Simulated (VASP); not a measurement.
Level of theory: PBE GGA, VASP's PBE PAW potentials (set 64) (plane waves; VASP).

Input for VASP

### POSCAR
```
Ir, (111) planes slid
2.715290
  1.0000000000   0.0000000000   0.0000000000
 -0.5000000000   0.8660253601   0.0000000000
  0.3124999540   0.1804219807   7.3484692243
Ir
9
direct
 -0.0000420000  -0.0000210000   0.0001000000
  0.6203290000   0.3101640000   0.1112110000
  0.2406990000   0.6203500000   0.2223220000
  0.8610690000   0.9305350000   0.3334330000
  0.4814400000   0.2407200000   0.4445440000
  0.1018100000   0.5509050000   0.5556560000
  0.7221810000   0.8610900000   0.6667670000
  0.3425510000   0.1712750000   0.7778780000
 -0.0370790000   0.4814610000   0.8889890000
```

**INCAR**
```
SYSTEM=Ir, (111) planes slid
PREC=Normal; ENCUT=400; LREAL=Auto
LASPH=.TRUE.; SYMPREC=1E-4
EDIFF=1E-5; NELM=100; NELMIN=4
ALGO=Normal; LMAXMIX=6
ISMEAR=1; SIGMA=0.1
GGA=PE
IBRION=2; NSW=0; ISIF=2
EDIFFG=-0.03
LWAVE=.TRUE.; LCHARG=.FALSE.
```

**KPOINTS**
```
K-points
0
Gamma
14 14 2
```

POTCAR, in this order: Ir (PBE.64 set). Program: vasp_std.

What VASP printed:

OSZICAR:
```
       N       E                     dE             d eps       ncg     rms          rms(c)
DAV:   1     0.799459112894E+03    0.79946E+03   -0.30245E+04 10968   0.137E+03
DAV:   2    -0.235763699360E+02   -0.82304E+03   -0.79411E+03 11088   0.480E+02
DAV:   3    -0.802972634006E+02   -0.56721E+02   -0.53096E+02 15008   0.118E+02
DAV:   4    -0.840073421342E+02   -0.37101E+01   -0.35151E+01 15344   0.281E+01
DAV:   5    -0.841618840376E+02   -0.15454E+00   -0.14976E+00 13960   0.431E+00    0.456E+01
DAV:   6    -0.800708658727E+02    0.40910E+01   -0.83005E+00 14064   0.206E+01    0.193E+01
DAV:   7    -0.817494096455E+02   -0.16785E+01   -0.17688E+01 17920   0.284E+01    0.211E+01
DAV:   8    -0.796679292608E+02    0.20815E+01   -0.15166E+01 19512   0.257E+01    0.779E+00
DAV:   9    -0.793691624741E+02    0.29877E+00   -0.58983E+00 19728   0.151E+01    0.506E+00
DAV:  10    -0.793302488810E+02    0.38914E-01   -0.27175E+00 18760   0.108E+01    0.359E+00
DAV:  11    -0.792740391123E+02    0.56210E-01   -0.82507E-01 18168   0.665E+00    0.282E+00
DAV:  12    -0.792064792917E+02    0.67560E-01   -0.54146E-01 19072   0.509E+00    0.115E+00
DAV:  13    -0.792040803492E+02    0.23989E-02   -0.42795E-02 16784   0.160E+00    0.393E-01
DAV:  14    -0.792041189117E+02   -0.38563E-04   -0.48567E-03 16864   0.535E-01    0.332E-01
DAV:  15    -0.792036518700E+02    0.46704E-03   -0.24132E-03 17272   0.388E-01    0.141E-01
DAV:  16    -0.792036511511E+02    0.71894E-06   -0.36195E-04 17584   0.119E-01    0.595E-02
DAV:  17    -0.792036327294E+02    0.18422E-04   -0.13557E-04 13376   0.901E-02    0.315E-02
DAV:  18    -0.792036318763E+02    0.85316E-06   -0.80061E-06  7064   0.176E-02
   1 F= -.79203632E+02 E0= -.79203456E+02  d E =-.526712E-03
```

### OUTCAR
```
------------------------ aborting loop because EDIFF is reached ----------------------------------------
  FORCE on cell =-STRESS in cart. coord.  units (eV):
  Direction    XX          YY          ZZ          XY          YZ          ZX
  --------------------------------------------------------------------------------------
  Total        8.1225055      7.7258374      9.2520274      0.3435240     -0.1906019     -0.3301318
  in kB      102.1467253     97.1583194    116.3513274      4.3200774     -2.3969645     -4.1516605
  external PRESSURE =     105.2187907 kB  Pullay stress =       0.0000000 kB
  volume of cell :      127.40
      direct lattice vectors                 reciprocal lattice vectors
     2.715290000  0.000000000  0.000000000     0.368284787  0.212629332 -0.020882170
    -1.357645000  2.351510000  0.000000000     0.000000000  0.425258664 -0.010441088
     0.848528000  0.489898000 19.953225000     0.000000000  0.000000000  0.050117212
 POSITION                                       TOTAL-FORCE (eV/Angst)
 -----------------------------------------------------------------------------------
      1.35764      2.35151      0.00200         0.284370      0.164181      0.965542
      1.35765      0.78384      2.21902        -0.138065     -0.079712      0.052655
     -0.00000      1.56767      4.43604        -0.022309     -0.012880     -0.053195
      1.35764      2.35151      6.65306         0.016719      0.009653     -0.017167
      1.35764      0.78384      8.87009        -0.000000     -0.000000      0.000000
     -0.00000      1.56767     11.08713        -0.016719     -0.009653      0.017167
      1.35765      2.35151     13.30415         0.022309      0.012880      0.053195
      1.35765      0.78384     15.52117         0.138065      0.079712     -0.052655
      2.71529      1.56767     17.73820        -0.284370     -0.164181     -0.965542
 -----------------------------------------------------------------------------------
    total drift:                               -0.000495     -0.000278      0.000748
  FREE ENERGIE OF THE ION-ELECTRON SYSTEM (eV)
  ---------------------------------------------------
  free  energy   TOTEN  =       -79.2036318763 eV

  energy  without entropy=      -79.2031051646  energy(sigma->0) =      -79.20345631
```
(Selected blocks of OUTCAR.)

The cell is a supercell, built from Ir (fcc). VASP warned that the highest band is occupied, so more bands are needed.
